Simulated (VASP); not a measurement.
All values below come from PBE GGA, VASP's PBE PAW potentials (set 64) (plane waves; VASP 6.6.1).

Input for VASP

KPOINTS:
```
Automatic
0
G
4 4 1
0 0 0
```

POSCAR:
```
Ge(100) with 4 NH2
1
    8.1458700000     0.0000000000     0.0000000000
    0.0000000000     8.1458700000     0.0000000000
    0.0000000000     0.0000000000    28.2496000000
Ge H N
32 16 4
Direct
  0.0000052721   0.0000111837   0.3001964265
  0.2499569929   0.9999948759   0.3503818638
  0.2500132881   0.2492943587   0.4017070832
  0.9999064869   0.2510656308   0.4526210828
  0.0000544841   0.9999347063   0.5036834643
  0.2495952602   0.0000903668   0.5553079151
  0.2497823674   0.2546488078   0.6071414252
  0.0005574530   0.3337994800   0.6543555961
  0.0000045239   0.4999875694   0.3001849883
  0.2499653258   0.5000237153   0.3505149940
  0.2500225237   0.7506920932   0.4017099509
  0.9998830996   0.7489676372   0.4526115518
  0.0000279576   0.5000000955   0.5036470291
  0.2495466268   0.4999849283   0.5539578484
  0.2501450493   0.7452209066   0.6070702543
  0.9974473287   0.6639798397   0.6535609435
  0.5000052721   0.0000111837   0.3001964265
  0.7499569929   0.9999948759   0.3503818638
  0.7500132881   0.2492943587   0.4017070832
  0.4999064869   0.2510656308   0.4526210828
  0.5000544841   0.9999347063   0.5036834643
  0.7495952602   0.0000903668   0.5553079151
  0.7497823674   0.2546488078   0.6071414252
  0.5005574530   0.3337994800   0.6543555961
  0.5000045239   0.4999875694   0.3001849883
  0.7499653258   0.5000237153   0.3505149940
  0.7500225237   0.7506920932   0.4017099509
  0.4998830996   0.7489676372   0.4526115518
  0.5000279576   0.5000000955   0.5036470291
  0.7495466268   0.4999849283   0.5539578484
  0.7501450493   0.7452209066   0.6070702543
  0.4974473287   0.6639798397   0.6535609435
  0.9999881768   0.1482983816   0.2655276552
  0.9999880864   0.8517129424   0.2655286043
  0.9999937615   0.6483560501   0.2655607056
  0.9999850745   0.3516524728   0.2655572397
  0.4999881768   0.1482983816   0.2655276552
  0.4999880864   0.8517129424   0.2655286043
  0.4999937615   0.6483560501   0.2655607056
  0.4999850745   0.3516524728   0.2655572397
  0.9086253596   0.3098124277   0.7362431099
  0.9945306747   0.1347335437   0.7314508388
  0.9153777197   0.8274987597   0.7324060156
  0.9912416908   0.6468934896   0.7376670769
  0.4086253596   0.3098124277   0.7362431099
  0.4945306747   0.1347335437   0.7314508388
  0.4153777197   0.8274987597   0.7324060156
  0.4912416908   0.6468934896   0.7376670769
  0.0053702217   0.2556061716   0.7197381442
  0.0041111944   0.7481705653   0.7185341924
  0.5053702217   0.2556061716   0.7197381442
  0.5041111944   0.7481705653   0.7185341924
```

### INCAR
```
! general
SYSTEM  = Ge(100) with 4 NH2
PREC    = Normal
ENCUT   = 450
LREAL   = Auto
LASPH   = .TRUE.   ! aspherical one-centre terms
SYMPREC = 1E-4

! electronic loop
EDIFF   = 1E-5
NELM    = 100
NELMIN  = 4
ALGO    = Normal   ! blocked Davidson
LMAXMIX = 4

! smearing
ISMEAR  = 0   ! Gaussian
SIGMA   = 0.05

! functional
GGA     = PE   ! PBE

! ions
IBRION  = 2   ! conjugate gradients
NSW     = 120   ! most ionic steps
ISIF    = 2
EDIFFG  = -0.03

! output
LWAVE   = .TRUE.
LCHARG  = .FALSE.

! other
LDIPOL  = .TRUE.
IDIPOL  = 3
DIPOL   = 0.5 0.5 0.5
```

POTCAR, in this order: Ge H N (PBE.64 set). Program: vasp_std.

What VASP printed:

### OSZICAR
```
...
DAV:   3    -0.230223919475E+03    0.53632E-04   -0.28289E-04  2808   0.531E-02    0.602E-02
DAV:   4    -0.230223928405E+03   -0.89301E-05   -0.23587E-04  2624   0.451E-02    0.172E-02
DAV:   5    -0.230223929623E+03   -0.12173E-05   -0.52705E-05  2256   0.229E-02
  57 F= -.23022393E+03 E0= -.23022393E+03  d E =-.378360E-02
       N       E                     dE             d eps       ncg     rms          rms(c)
DAV:   1    -0.230224182426E+03   -0.25402E-03   -0.36478E-02  2200   0.558E-01    0.554E-02
DAV:   2    -0.230224287889E+03   -0.10546E-03   -0.11230E-03  2648   0.860E-02    0.332E-02
DAV:   3    -0.230224282449E+03    0.54399E-05   -0.26561E-05  2024   0.185E-02    0.203E-02
DAV:   4    -0.230224286363E+03   -0.39135E-05   -0.42331E-05  2224   0.186E-02
  58 F= -.23022429E+03 E0= -.23022429E+03  d E =-.414034E-02
       N       E                     dE             d eps       ncg     rms          rms(c)
DAV:   1    -0.230226639662E+03   -0.23572E-02   -0.25764E-01  2190   0.146E+00    0.135E-01
DAV:   2    -0.230227332450E+03   -0.69279E-03   -0.77370E-03  2680   0.218E-01    0.792E-02
DAV:   3    -0.230227287855E+03    0.44596E-04   -0.19174E-04  2744   0.383E-02    0.482E-02
DAV:   4    -0.230227285363E+03    0.24918E-05   -0.15575E-04  2520   0.348E-02    0.111E-02
DAV:   5    -0.230227289512E+03   -0.41490E-05   -0.49304E-05  2112   0.182E-02
  59 F= -.23022729E+03 E0= -.23022729E+03  d E =-.300315E-02
       N       E                     dE             d eps       ncg     rms          rms(c)
DAV:   1    -0.230227494832E+03   -0.20947E-03   -0.83062E-02  2190   0.828E-01    0.781E-02
DAV:   2    -0.230227725443E+03   -0.23061E-03   -0.25165E-03  2688   0.124E-01    0.444E-02
DAV:   3    -0.230227713400E+03    0.12043E-04   -0.58717E-05  2504   0.215E-02    0.270E-02
DAV:   4    -0.230227714823E+03   -0.14227E-05   -0.52209E-05  2368   0.201E-02
  60 F= -.23022771E+03 E0= -.23022771E+03  d E =-.342846E-02
       N       E                     dE             d eps       ncg     rms          rms(c)
DAV:   1    -0.230229291474E+03   -0.15781E-02   -0.11953E-01  2190   0.986E-01    0.108E-01
DAV:   2    -0.230229655586E+03   -0.36411E-03   -0.39657E-03  2664   0.161E-01    0.651E-02
DAV:   3    -0.230229650605E+03    0.49818E-05   -0.19029E-04  2744   0.381E-02    0.379E-02
DAV:   4    -0.230229654344E+03   -0.37397E-05   -0.33338E-05  1872   0.190E-02
  61 F= -.23022965E+03 E0= -.23022965E+03  d E =-.193952E-02
       N       E                     dE             d eps       ncg     rms          rms(c)
DAV:   1    -0.230229771156E+03   -0.12055E-03   -0.82404E-03  2230   0.260E-01    0.303E-02
DAV:   2    -0.230229796696E+03   -0.25540E-04   -0.26727E-04  2680   0.420E-02    0.174E-02
DAV:   3    -0.230229797555E+03   -0.85868E-06   -0.16403E-05  1608   0.119E-02    0.956E-03
DAV:   4    -0.230229798972E+03   -0.14175E-05   -0.43054E-06  1376   0.666E-03
  62 F= -.23022980E+03 E0= -.23022980E+03  d E =-.208415E-02
       N       E                     dE             d eps       ncg     rms          rms(c)
DAV:   1    -0.230230978396E+03   -0.11808E-02   -0.25494E-02  2195   0.461E-01    0.441E-02
DAV:   2    -0.230231059237E+03   -0.80841E-04   -0.90139E-04  2688   0.746E-02    0.247E-02
DAV:   3    -0.230231056865E+03    0.23716E-05   -0.22690E-05  1907   0.135E-02    0.150E-02
DAV:   4    -0.230231056310E+03    0.55589E-06   -0.11191E-05  1664   0.983E-03
  63 F= -.23023106E+03 E0= -.23023106E+03  d E =-.125734E-02
       N       E                     dE             d eps       ncg     rms          rms(c)
DAV:   1    -0.230231920625E+03   -0.86376E-03   -0.22951E-01  2185   0.138E+00    0.133E-01
DAV:   2    -0.230232647447E+03   -0.72682E-03   -0.81321E-03  2688   0.224E-01    0.735E-02
DAV:   3    -0.230232623284E+03    0.24162E-04   -0.22351E-04  2896   0.408E-02    0.448E-02
DAV:   4    -0.230232612163E+03    0.11121E-04   -0.72978E-05  2480   0.243E-02    0.124E-02
DAV:   5    -0.230232614133E+03   -0.19695E-05   -0.26732E-05  1952   0.142E-02
  64 F= -.23023261E+03 E0= -.23023261E+03  d E =-.281516E-02
       N       E                     dE             d eps       ncg     rms          rms(c)
DAV:   1    -0.230233262714E+03   -0.65055E-03   -0.90144E-02  2200   0.863E-01    0.776E-02
DAV:   2    -0.230233466772E+03   -0.20406E-03   -0.27215E-03  2664   0.135E-01    0.476E-02
DAV:   3    -0.230233456413E+03    0.10359E-04   -0.22256E-04  2576   0.400E-02    0.321E-02
DAV:   4    -0.230233452559E+03    0.38545E-05   -0.41442E-05  2056   0.189E-02
  65 F= -.23023345E+03 E0= -.23023345E+03  d E =-.838426E-03
       N       E                     dE             d eps       ncg     rms          rms(c)
DAV:   1    -0.230233495565E+03   -0.39152E-04   -0.80742E-03  2250   0.259E-01    0.287E-02
DAV:   2    -0.230233504194E+03   -0.86291E-05   -0.21644E-04  2680   0.409E-02    0.149E-02
DAV:   3    -0.230233506083E+03   -0.18888E-05   -0.44248E-05  2248   0.167E-02    0.997E-03
DAV:   4    -0.230233505961E+03    0.12210E-06   -0.60517E-06  1448   0.810E-03
  66 F= -.23023351E+03 E0= -.23023351E+03  d E =-.891828E-03
       N       E                     dE             d eps       ncg     rms          rms(c)
DAV:   1    -0.230234470039E+03   -0.96396E-03   -0.39205E-02  2190   0.551E-01    0.596E-02
DAV:   2    -0.230234582366E+03   -0.11233E-03   -0.13054E-03  2680   0.887E-02    0.344E-02
DAV:   3    -0.230234578229E+03    0.41376E-05   -0.39192E-05  2328   0.173E-02    0.195E-02
DAV:   4    -0.230234578302E+03   -0.73903E-07   -0.17506E-05  1744   0.116E-02
  67 F= -.23023458E+03 E0= -.23023458E+03  d E =-.107234E-02
       N       E                     dE             d eps       ncg     rms          rms(c)
DAV:   1    -0.230234825950E+03   -0.24772E-03   -0.52539E-02  2190   0.637E-01    0.689E-02
DAV:   2    -0.230234977491E+03   -0.15154E-03   -0.17486E-03  2680   0.103E-01    0.398E-02
DAV:   3    -0.230234971520E+03    0.59707E-05   -0.58147E-05  2576   0.202E-02    0.223E-02
DAV:   4    -0.230234971112E+03    0.40810E-06   -0.17033E-05  1744   0.128E-02
  68 F= -.23023497E+03 E0= -.23023497E+03  d E =-.146515E-02
       N       E                     dE             d eps       ncg     rms          rms(c)
DAV:   1    -0.230235461547E+03   -0.49003E-03   -0.10397E-01  2180   0.903E-01    0.798E-02
DAV:   2    -0.230235654565E+03   -0.19302E-03   -0.26901E-03  2664   0.130E-01    0.502E-02
DAV:   3    -0.230235636814E+03    0.17751E-04   -0.23241E-04  2616   0.395E-02    0.304E-02
DAV:   4    -0.230235630939E+03    0.58749E-05   -0.36615E-05  1888   0.193E-02
  69 F= -.23023563E+03 E0= -.23023563E+03  d E =-.659826E-03
       N       E                     dE             d eps       ncg     rms          rms(c)
DAV:   1    -0.230235633601E+03    0.32128E-05   -0.18556E-04  2360   0.385E-02    0.881E-03
DAV:   2    -0.230235632117E+03    0.14837E-05   -0.60378E-06  1344   0.968E-03    0.409E-03
DAV:   3    -0.230235633196E+03   -0.10788E-05   -0.92744E-06  1336   0.785E-03    0.332E-03
DAV:   4    -0.230235633101E+03    0.94996E-07   -0.14067E-06  1225   0.406E-03
  70 F= -.23023563E+03 E0= -.23023563E+03  d E =-.661989E-03
       N       E                     dE             d eps       ncg     rms          rms(c)
DAV:   1    -0.230236199215E+03   -0.56602E-03   -0.52269E-02  2190   0.656E-01    0.608E-02
DAV:   2    -0.230236301430E+03   -0.10221E-03   -0.12374E-03  2688   0.898E-02    0.370E-02
DAV:   3    -0.230236292235E+03    0.91945E-05   -0.48489E-05  2488   0.196E-02    0.198E-02
DAV:   4    -0.230236291145E+03    0.10909E-05   -0.17452E-05  1712   0.113E-02
  71 F= -.23023629E+03 E0= -.23023629E+03  d E =-.658043E-03
```

File OUTCAR:
```
------------------------ aborting loop because EDIFF is reached ----------------------------------------
  FORCE on cell =-STRESS in cart. coord.  units (eV):
  Direction    XX          YY          ZZ          XY          YZ          ZX
  --------------------------------------------------------------------------------------
  Total        1.3481643      5.5064813     -0.7778348      0.1455806     -0.1861797      0.3576417
  in kB        1.1523015      4.7064939     -0.6648301      0.1244305     -0.1591313      0.3056832
  external PRESSURE =       1.7313218 kB  Pullay stress =       0.0000000 kB
  volume of cell :     1874.51
      direct lattice vectors                 reciprocal lattice vectors
     8.145870000  0.000000000  0.000000000     0.122761596  0.000000000  0.000000000
     0.000000000  8.145870000  0.000000000     0.000000000  0.122761596  0.000000000
     0.000000000  0.000000000 28.249600000     0.000000000  0.000000000  0.035398731
 POSITION                                       TOTAL-FORCE (eV/Angst)
 -----------------------------------------------------------------------------------
      8.12730      8.13723      8.47951        -0.000034     -0.003956     -0.013835
      2.01620      8.13117      9.88359         0.002120      0.012134      0.014057
      2.01172      1.98157     11.37456         0.007750      0.003933     -0.011282
      8.12221      1.98418     12.81453        -0.019410     -0.015053      0.006177
      8.12324      8.14388     14.35295        -0.005059     -0.000237     -0.007519
      2.00973      8.14532     15.83275         0.012192      0.013486     -0.015284
      2.05131      2.13590     17.16777        -0.006054     -0.002211      0.010039
      0.02145      2.80092     18.45391         0.015950      0.008689     -0.007569
      8.11351      4.06843      8.58360         0.006513      0.003628      0.018898
      2.00434      4.06092      9.99022        -0.009564      0.002749      0.014308
      2.00836      6.14113     11.37694        -0.000733     -0.002341     -0.017750
      8.11861      6.15621     12.81529         0.006299      0.007472      0.011027
      8.13944      4.07161     14.16048         0.007277     -0.008032      0.012723
      2.02896      4.06582     15.57215         0.001746     -0.013932      0.005201
      1.99822      6.00084     17.14849         0.015479      0.013044      0.004800
      8.10686      5.36398     18.43904        -0.016680     -0.009318      0.007858
      4.05436      8.13723      8.47951        -0.000034     -0.003956     -0.013835
      6.08914      8.13117      9.88359         0.002120      0.012134      0.014057
      6.08466      1.98157     11.37456         0.007750      0.003933     -0.011282
      4.04928      1.98418     12.81453        -0.019410     -0.015053      0.006177
      4.05031      8.14388     14.35295        -0.005059     -0.000237     -0.007519
      6.08267      8.14532     15.83275         0.012192      0.013486     -0.015284
      6.12424      2.13590     17.16777        -0.006054     -0.002211      0.010039
      4.09438      2.80092     18.45391         0.015950      0.008689     -0.007569
      4.04058      4.06843      8.58360         0.006513      0.003628      0.018898
      6.07728      4.06092      9.99022        -0.009564      0.002749      0.014308
      6.08129      6.14113     11.37694        -0.000733     -0.002341     -0.017750
      4.04567      6.15621     12.81529         0.006299      0.007472      0.011027
      4.06651      4.07161     14.16048         0.007277     -0.008032      0.012723
      6.10189      4.06582     15.57215         0.001746     -0.013932      0.005201
      6.07116      6.00084     17.14849         0.015479      0.013044      0.004800
      4.03393      5.36398     18.43904        -0.016680     -0.009318      0.007858
      8.12177      1.22797      7.54149         0.001819     -0.002170     -0.004682
      8.12495      6.91908      7.51797        -0.000181     -0.000675     -0.007936
      8.12592      5.30070      7.64208        -0.012507     -0.000140      0.004394
      8.12191      2.84571      7.62870        -0.010514      0.002843      0.003842
      4.04883      1.22797      7.54149         0.001819     -0.002170     -0.004682
      4.05201      6.91908      7.51797        -0.000181     -0.000675     -0.007936
      4.05298      5.30070      7.64208        -0.012507     -0.000140      0.004394
      4.04897      2.84571      7.62870        -0.010514      0.002843      0.003842
      7.34315      2.41874     20.72949         0.001951      0.002268      0.002491
      0.32586      1.28274     20.36730         0.002215     -0.025461     -0.008800
      7.18366      6.40273     20.45349        -0.023375      0.002592      0.016762
      0.24357      5.37031     20.87705         0.005302      0.013287     -0.012405
      3.27021      2.41874     20.72949         0.001951      0.002268      0.002491
      4.39879      1.28274     20.36730         0.002215     -0.025461     -0.008800
      3.11073      6.40273     20.45349        -0.023375      0.002592      0.016762
      4.31651      5.37031     20.87705         0.005302      0.013287     -0.012405
      0.11325      2.28185     20.28933         0.016111      0.003123     -0.019229
      8.13060      6.10093     20.20605         0.001390     -0.005722     -0.006286
      4.18619      2.28185     20.28933         0.016111      0.003123     -0.019229
      4.05767      6.10093     20.20605         0.001390     -0.005722     -0.006286
 -----------------------------------------------------------------------------------
    total drift:                                0.139074     -0.006489      0.100693
  FREE ENERGIE OF THE ION-ELECTRON SYSTEM (eV)
  ---------------------------------------------------
  free  energy   TOTEN  =      -230.2362911445 eV

  energy  without entropy=     -230.2362911445  energy(sigma->0) =     -230.23629114

 reached required accuracy - stopping structural energy minimisation
```
(Selected blocks of OUTCAR.)

**CONTCAR**
```
Ge(100) with 4 NH2
   1.00000000000000
     8.1458700000000004    0.0000000000000000    0.0000000000000000
     0.0000000000000000    8.1458700000000004    0.0000000000000000
     0.0000000000000000    0.0000000000000000   28.2496000000000009
  Ge              H               N
    32    16     4
Direct
     0.9977199403424590    0.9989398509280694    0.3001640640178352
     0.2475124699458388    0.9981949822609870    0.3498663912028243
     0.2469620621751072    0.2432608974211597    0.4026448914015958
     0.9970958445844037    0.2435806218587953    0.4536179712640421
     0.9972221215869412    0.9997556710577269    0.5080762770675032
     0.2467181800444680    0.9999323019026302    0.5604592328195395
     0.2518218990427478    0.2622069293191045    0.6077172856907272
     0.0026332212443066    0.3438458505652801    0.6532449545801189
     0.9960275944478767    0.4994475332677712    0.3038487077538718
     0.2460565859556083    0.4985247385353528    0.3536411718159154
     0.2465492669336952    0.7538950346708995    0.4027290791416646
     0.9966533436888709    0.7557467106965459    0.4536450740257747
     0.9992111002504863    0.4998369283631123    0.5012628567760968
     0.2490782893312380    0.4991266662334279    0.5512344451255428
     0.2453051760509744    0.7366722722313945    0.6070348790858777
     0.9952113111605115    0.6584912950661921    0.6527185436381985
     0.4977199403424590    0.9989398509280694    0.3001640640178352
     0.7475124699458389    0.9981949822609870    0.3498663912028243
     0.7469620621751079    0.2432608974211597    0.4026448914015958
     0.4970958445844044    0.2435806218587953    0.4536179712640421
     0.4972221215869414    0.9997556710577269    0.5080762770675032
     0.7467181800444681    0.9999323019026302    0.5604592328195395
     0.7518218990427475    0.2622069293191045    0.6077172856907272
     0.5026332212443071    0.3438458505652801    0.6532449545801189
     0.4960275944478770    0.4994475332677712    0.3038487077538718
     0.7460565859556081    0.4985247385353528    0.3536411718159154
     0.7465492669336951    0.7538950346708995    0.4027290791416646
     0.4966533436888709    0.7557467106965459    0.4536450740257747
     0.4992111002504864    0.4998369283631123    0.5012628567760968
     0.7490782893312379    0.4991266662334279    0.5512344451255428
     0.7453051760509746    0.7366722722313945    0.6070348790858777
     0.4952113111605112    0.6584912950661921    0.6527185436381985
     0.9970411412025387    0.1507476889557181    0.2669593120563569
     0.9974314334593922    0.8493976706871291    0.2661266971794821
     0.9975506435501746    0.6507225091217128    0.2705200391323594
     0.9970580833868147    0.3493441033608060    0.2700464175175765
     0.4970411412025386    0.1507476889557181    0.2669593120563569
     0.4974314334593919    0.8493976706871291    0.2661266971794821
     0.4975506435501746    0.6507225091217128    0.2705200391323594
     0.4970580833868151    0.3493441033608060    0.2700464175175765
     0.9014563242395875    0.2969288674727260    0.7337976914314678
     0.0400026173410368    0.1574713276094810    0.7209764171197230
     0.8818777244198235    0.7860095069330959    0.7240275313270883
     0.0299013469162605    0.6592678714431202    0.7390210830326618
     0.4014563242395872    0.2969288674727260    0.7337976914314678
     0.5400026173410373    0.1574713276094810    0.7209764171197230
     0.3818777244198231    0.7860095069330959    0.7240275313270883
     0.5299013469162607    0.6592678714431202    0.7390210830326618
     0.0139027566954851    0.2801229640862382    0.7182165335720782
     0.9981255222033528    0.7489602056515416    0.7152684521240962
     0.5139027566954849    0.2801229640862382    0.7182165335720782
     0.4981255222033528    0.7489602056515416    0.7152684521240962
```

The cell was held fixed (ISIF = 2) and only the atoms relaxed, so the stress left at the end is not relaxed away.

The cell is a thin slab with vacuum, built from Ge (diamond).
